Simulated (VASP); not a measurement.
Computed with r2SCAN meta-GGA, VASP's PBE PAW potentials (set 64) (plane waves; VASP). For the first row: Settings: 400 eV cut-off, 7×7×7 Γ-centred mesh, tetrahedra with Blöchl corrections, potentials Cr_pv Ge_d.

```json
[
 {"system": "CrGe (space group P2_13)", "energy (eV/atom)": "-14.3699"},
 {"system": "Cr (bcc, AFM order)", "energy (eV/atom)": "-15.0775"},
 {"system": "Ge (diamond)", "energy (eV/atom)": "-13.8670"}
]
```

The references are the elements' solids at the same level; no temperature or zero-point terms are added. CrGe was run in ferromagnetic order only and keeps about 2.0 μB per Cr atom, whereas the real compound is a paramagnet.

Problem. What formation energy per atom does r2SCAN give for ferromagnetic CrGe?

Solution. The references average (4×(-15.0775) + 4×(-13.8670))/8 = -14.4723 eV, so the formation energy is -14.3699 − (-14.4723) = 0.102 eV/atom.
